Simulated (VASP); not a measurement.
Relaxed, unreconstructed slabs of Ni3Al (L1_2). Calculation: PBEsol GGA, VASP's PBE PAW potentials (set 64) (plane waves; VASP).

The (100) slab ends in a mixed Ni–Al layer on one side and an all-Ni layer on the other, so its surface energy is the mean of the two terminations. Both faces of the (111) slab are alike.

Slab and bulk use different k-meshes, so the surface energy is good to a few per cent at best.

**Question.** Order the faces (100) [12 atoms], (111) [20 atoms] by surface energy, lowest first.

**Answer.** (111) [20 atoms] (2.18 J/m²), (100) [12 atoms] (2.48 J/m²)

**Question.** And what are their work functions?

**Answer.** (100) [12 atoms] 4.69 eV on the Ni–Al side and 4.90 eV on the all-Ni side, (111) [20 atoms] 4.88 eV.

Runs of the series that failed, ran out of time, didn't relax or are held back are left out, and each face is given by its thickest slab.

The cell is a thin slab with vacuum, built from Ni3Al (L1_2).
